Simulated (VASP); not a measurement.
# LaMg2Be4N4F3 (an interface model) in VASP: notebook

Runs on LaMg2Be4N4F3 (an interface model). Level: PBE. Tasks: single point, molecular dynamics.

All numbers are computed with VASP 6.6.1; they aren't measurements. Logs are shortened: lines on timing, memory, paths and dates and some standing lists are left out, and cuts for length are marked.

### Step 1. Starting point

The cell holds a interface, 14 atoms: a = 3.382 Å, b = 4.672 Å, c = 9.528 Å, α = 90.17°, β = 90.44°, γ = 77.00°.

The cell was built by a generator and needn't be a form met in nature.

### Step 2. Single point, PBE

Input file INCAR:

```
SYSTEM = LaMg2Be4N4F3
PREC     = Accurate       ! precision mode
ENCUT    = 520            ! plane-wave cutoff, eV
EDIFF    = 1E-6           ! SCF threshold, eV
ISMEAR   = 1              ! smearing method
SIGMA    = 0.15           ! smearing width, eV
LREAL    = .False.        ! projectors in reciprocal space
LASPH    = .True.         ! aspherical terms in the spheres
NELM     = 100            ! most SCF steps
ALGO     = Fast           ! electronic algorithm
ISIF     = 2              ! what is computed and relaxed
LWAVE    = .False.        ! write WAVECAR
LCHARG   = .False.        ! write CHGCAR
GGA      = PE             ! functional
NBANDS   = 45             ! bands
```

Input file KPOINTS:

```
regular mesh
0
Gamma
  4 3 2
  0 0 0
```

Input file POSCAR:

```
LaMg2Be4N4F3
1.0
    3.3816880000      0.0388240000     -0.0131060000
    0.9989830000      4.5644520000     -0.0066930000
   -0.0361420000     -0.0063080000      9.5279000000
Mg N Be F La
2 4 4 3 1
Direct
    0.1811128663      0.7993572079      0.1127349954
    0.6650355071      0.7802658846      0.4361946783
    0.6190480928      0.1033401900      0.0709036514
    0.2029031191      0.0459214288      0.3377723948
    0.6425711326      0.5108929166      0.2150248159
    0.1668889490      0.4821625187      0.5101409923
    0.6511232708      0.4135429134      0.0491420422
    0.1706293148      0.4466110025      0.3493969747
    0.8313704469      0.1417850612      0.2403665979
    0.1726143011      0.1753156928      0.5045406303
    0.3640450336      0.4176181591      0.8295380191
    0.9353501150      0.0983793789      0.6479051157
   -0.0159523023     -0.0311293730      0.9087094302
    0.6787473325      0.7479564954      0.7454355876
```

Potentials or basis: VASP PAW PBE potentials, release 64 (Mg, N, Be, F, La).

On the command line:

```console
$ cat potpaw_PBE.64/Mg/POTCAR potpaw_PBE.64/N/POTCAR potpaw_PBE.64/Be/POTCAR potpaw_PBE.64/F/POTCAR potpaw_PBE.64/La/POTCAR > POTCAR
$ mpirun -np 1 vasp_std > vasp.out
```

OUTCAR:

```text
SYSTEM = LaMg2Be4N4F3
   PREC = Accurate
   ENCUT = 520
   EDIFF = 1E-6
   ISMEAR = 1
   LREAL = .False.
   LASPH = .True.
   NELM = 100
   ISIF = 2
   GGA = PE

 ion  position               nearest neighbor table
   1  0.181  0.799  0.113-   5 2.06   3 2.14   9 2.14  13 2.15   7 2.21   3 2.31   4 2.44   5 2.69
                             8 2.80   7 2.87   2 3.47   2 3.56
   2  0.665  0.780  0.436-   4 1.99   6 2.06   8 2.20  10 2.29   5 2.46   6 2.52   4 2.60   8 2.66
                             9 2.67  12 2.77  10 2.86  14 2.95   1 3.47   1 3.56
   3  0.619  0.103  0.071-   7 1.49   9 1.79   1 2.14   1 2.31
   4  0.203  0.046  0.338-   9 1.54  10 1.69   8 1.85   2 1.99   1 2.44   2 2.60
   5  0.643  0.511  0.215-   7 1.64   9 1.72   1 2.06   2 2.46   1 2.69
   6  0.167  0.482  0.510-  10 1.43   8 1.54   2 2.06   2 2.52
   7  0.651  0.414  0.049-   3 1.49   5 1.64   1 2.21   9 2.23   1 2.87
   8  0.171  0.447  0.349-   6 1.54   4 1.85  10 1.95   2 2.20   9 2.27   2 2.66   1 2.80
   9  0.831  0.142  0.240-   4 1.54   5 1.72   3 1.79   1 2.14   7 2.23   8 2.27   2 2.67
  10  0.173  0.175  0.505-   6 1.43  12 1.67   4 1.69   8 1.95   2 2.29   2 2.86
  11  0.364  0.418  0.830-  14 2.22  14 2.60
  12  0.935  0.098  0.648-  10 1.67  14 2.23   2 2.77
  13  0.984  0.969  0.909-   1 2.15  14 2.24
  14  0.679  0.748  0.745-  11 2.22  12 2.23  13 2.24  11 2.60   2 2.95

  LATTYP: Found a triclinic cell.
 ALAT       =     3.3819362501
 B/A-ratio  =     1.5123144643
 C/A-ratio  =     2.8173123122
 COS(alpha) =     0.0024352008
 COS(beta)  =     0.0076758405
 COS(gamma) =     0.4556805734

  Lattice vectors:

 A1 = (   3.3816880000,   0.0388240000,  -0.0131060000)
 A2 = (   2.3827050000,  -4.5256280000,  -0.0064130000)
 A3 = (   0.0361420000,   0.0063080000,  -9.5279000000)

Analysis of symmetry for initial positions (statically):
=====================================================================
 Subroutine PRICEL returns:
 Original cell was already a primitive cell.

 Routine SETGRP: Setting up the symmetry group for a
 triclinic supercell.

 Subroutine GETGRP returns: Found  1 space group operations
 (whereof  1 operations were pure point group operations)
 out of a pool of  2 trial point group operations.

The static configuration has the point symmetry C_1 .

Analysis of symmetry for dynamics (positions and initial velocities):
=====================================================================
 Subroutine PRICEL returns:
 Original cell was already a primitive cell.

 Routine SETGRP: Setting up the symmetry group for a
[... 137 lines left out ...]
   IMIX   =      4    mixing-type and parameters
     AMIX     =   0.40;   BMIX     =  1.00
     AMIX_MAG =   1.60;   BMIX_MAG =  1.00
  volume/ion in A,a.u.               =      10.48        70.71
  Fermi-wavevector in a.u.,A,eV,Ry     =   1.241637  2.346354 20.975601  1.541663
  Thomas-Fermi vector in A             =   2.376026
   LORBIT       =      0    0 simple, 1 ext, 2 COOP (PROOUT), +10 PAW based schemes
   GGA     = PE    functional components
   LHFCALC =     F    Hartree Fock is set to
   AEXX    =    0.0000 exact exchange contribution
   IVDW    =     0    specifies the selected vdW correction
   LEPSILON=     F    determine dielectric tensor
   LRPA    =     F    only Hartree local field effects (RPA)
 non-spin polarized calculation
 RMM-DIIS sequential band-by-band and
 Methfessel and Paxton  Order N= 1 SIGMA  =   0.15
  energy-cutoff  :      520.00
  volume of cell :      146.70
 maximum number of plane-waves:      3965
 NGX is ok and might be reduce to    28
   NGX = 13   NGY = 17   NGZ = 35

 number of electron      64.0000017 magnetization

 Free energy of the ion-electron system (eV)
  ---------------------------------------------------
  ext. energy  EPLUGINS =         0.00000000
  ---------------------------------------------------
  free energy    TOTEN  =       -74.30552238 eV

  energy without entropy =      -74.31307029  energy(sigma->0) =      -74.30803835

 E-fermi :   6.1191     XC(G=0): -10.4535

 val. band max:        6.0794141285   @ k =   0.5000   0.3333   0.5000
 cond. band min:       6.1682882960   @ k =   0.0000   0.0000   0.0000
 fundamental gap:      0.0888741674
 Fermi energy:         6.1191400982

 k-point     1 :       0.0000    0.0000    0.0000
  band No.  band energies     occupation
      1     -27.4315      2.00000
      2     -20.2983      2.00000
      3     -18.8007      2.00000
      4     -18.5010      2.00000
      5     -10.8933      2.00000
      6     -10.7313      2.00000
[... 647 lines left out ...]
     43       9.5147      0.00000
     44       9.8827      0.00000
 [bands above 44 left out]

------------------------ aborting loop because EDIFF is reached ----------------------------------------

  FORCE on cell =-STRESS in cart. coord.  units (eV):
  Direction    XX          YY          ZZ          XY          YZ          ZX
  --------------------------------------------------------------------------------------
  -------------------------------------------------------------------------------------
  Total        6.6166050     22.7747415      8.2466746     -4.3264478      3.2574692     -8.0209402
  in kB       72.2645966    248.7389703     90.0677339    -47.2521797     35.5771120    -87.6023290
  external PRESSURE =     137.0237670 kB  Pullay stress =       0.0000000 kB

 VOLUME and BASIS-vectors are now :
 -----------------------------------------------------------------------------
  energy-cutoff  :      520.00
  volume of cell :      146.70
      direct lattice vectors                 reciprocal lattice vectors
     3.381688000  0.038824000 -0.013106000     0.296459387 -0.064881973  0.001081598
     0.998983000  4.564452000 -0.006693000    -0.002521043  0.219636309  0.000135848
    -0.036142000 -0.006308000  9.527900000     0.000406021  0.000065039  0.104956505

 POSITION                                       TOTAL-FORCE (eV/Angst)
 -----------------------------------------------------------------------------------
      1.40694      3.65495      1.06640         0.313698      1.584062     -0.269314
      3.01265      3.58455      4.14208        -0.302725     -1.180910     -1.718759
      2.19410      0.49528      0.66676        -1.530216     -2.097910      2.930213
      0.71982      0.21535      3.21530        -0.043932      0.429699      1.922121
      2.67558      2.35554      2.03689         0.760311      0.465274      2.194976
      1.02760      2.20407      4.85516         1.258631      5.774617      1.357374
      2.61324      1.91257      0.45692         1.099124     -1.553813      0.582506
      1.01054      2.04295      3.32379         1.248864     -2.082196     -3.650349
      2.94439      0.67793      2.27834        -2.675147      2.988311     -1.137606
      0.74063      0.80374      4.80378        -2.296795     -1.625200      0.139753
      1.61830      1.91510      7.89619        -0.847973     -0.138663      0.057237
      3.23793      0.48128      6.16026         1.202172      0.229675     -1.157709
      4.26279      4.45484      8.63871         2.391898     -1.592483     -2.641778
      3.01557      3.43566      7.08853        -0.577911     -1.200463      1.391332
 -----------------------------------------------------------------------------------
    total drift:                                0.001401     -0.001385      0.003255

  FREE ENERGIE OF THE ION-ELECTRON SYSTEM (eV)
  ---------------------------------------------------
  free  energy   TOTEN  =       -74.3055223768 eV

  energy  without entropy=      -74.3130702890  energy(sigma->0) =      -74.30803835
```

stdout:

```text
POSCAR found type information on POSCAR MgN BeF La
 POSCAR found :  5 types and      14 ions
 scaLAPACK will be used
 LDA part: xc-table for (Slater+PW92), standard interpolation
 POSCAR, INCAR and KPOINTS ok, starting setup
 FFT: planning ... GRIDC
 FFT: planning ... GRID_SOFT
 FFT: planning ... GRID
 WAVECAR not read
 entering main loop
WARNING in EDDRMM: call to ZHEGV failed, returncode =   6  3     17
WARNING in EDDRMM: call to ZHEGV failed, returncode =   6  3     23
WARNING in EDDRMM: call to ZHEGV failed, returncode =   8  4     25
WARNING in EDDRMM: call to ZHEGV failed, returncode =   8  4     15
WARNING in EDDRMM: call to ZHEGV failed, returncode =   8  4     25
WARNING in EDDRMM: call to ZHEGV failed, returncode =   8  4     26
WARNING in EDDRMM: call to ZHEGV failed, returncode =   8  4     28
WARNING in EDDRMM: call to ZHEGV failed, returncode =   6  3     15
WARNING in EDDRMM: call to ZHEGV failed, returncode =   8  4     25
WARNING in EDDRMM: call to ZHEGV failed, returncode =   8  4     30
WARNING in EDDRMM: call to ZHEGV failed, returncode =   6  3     25
WARNING in EDDRMM: call to ZHEGV failed, returncode =   8  4     29
WARNING in EDDRMM: call to ZHEGV failed, returncode =   6  3     25
WARNING in EDDRMM: call to ZHEGV failed, returncode =   6  3     16
WARNING in EDDRMM: call to ZHEGV failed, returncode =   8  4     14
WARNING in EDDRMM: call to ZHEGV failed, returncode =   6  3     27
```

Run time: 7 min. Hardware: 1 thread of AMD EPYC 9R45 (Zen 5), shared host; peak memory 0.3 GiB.

Results:

```yaml
Free_energy: -74.3055 eV
Pressure: 13.7 GPa
Largest_force: 6.064 eV/Å
Band_gap_on_the_k_mesh: 0.09 eV, indirect (least direct gap 0.23 eV)
```

Forces in eV/Å, atoms in the order of the input:
```
Mg   0.314  1.584 -0.269
Mg  -0.303 -1.181 -1.719
N   -1.530 -2.098  2.930
N   -0.044  0.430  1.922
N    0.760  0.465  2.195
N    1.259  5.775  1.357
Be   1.099 -1.554  0.583
Be   1.249 -2.082 -3.650
Be  -2.675  2.988 -1.138
Be  -2.297 -1.625  0.140
F   -0.848 -0.139  0.057
F    1.202  0.230 -1.158
F    2.392 -1.592 -2.642
La  -0.578 -1.200  1.391
```

Levels at points of the mesh, in eV from the valence-band top:
| k point | band 29 | band 30 | band 31 | band 32 | band 33 | band 34 | band 35 | band 36 |
| --- | --- | --- | --- | --- | --- | --- | --- | --- |
| (0.00, 0.00, 0.00) | -2.11 | -1.80 | -0.83 | -0.35 | 0.09 | 0.73 | 1.50 | 1.72 |
| (0.50, 0.00, 0.00) | -2.67 | -2.33 | -1.77 | -0.44 | 0.78 | 1.36 | 1.47 | 1.75 |
| (0.00, 0.00, 0.50) | -2.11 | -1.83 | -0.84 | -0.17 | 0.13 | 0.32 | 1.53 | 1.73 |
| (0.50, 0.00, 0.50) | -2.69 | -2.37 | -1.76 | -0.42 | 0.75 | 1.35 | 1.47 | 1.76 |

Caveat: the k mesh is coarse (spacing up to 0.48 Å⁻¹), so the values aren't converged; spin-orbit coupling is left out, which moves the levels of the heavy elements.

(Continued in part 2 of 2.)
